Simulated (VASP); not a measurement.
VASP, PAW. Band gap of As (a7) (no spin-orbit coupling).

```tsv
level	band gap (eV)
PBEsol (own cell)	0 (metallic)
```

Estimate the band gap from SCAN (own cell), PBE (own cell), LDA (own cell).

The SCAN (own cell) is 0 (metallic) eV and the PBE (own cell) comes out as 0 (metallic) eV. The LDA (own cell) comes out as 0 (metallic) eV.

Only levels that ran to the end are used. Left out are those held back, those with too coarse a band path, GW runs whose mesh misses a band edge, hybrids' fits of cells that aren't cubic and levels without matching references; a question may draw on a part of the rest.

The compound is As in the a7 structure.
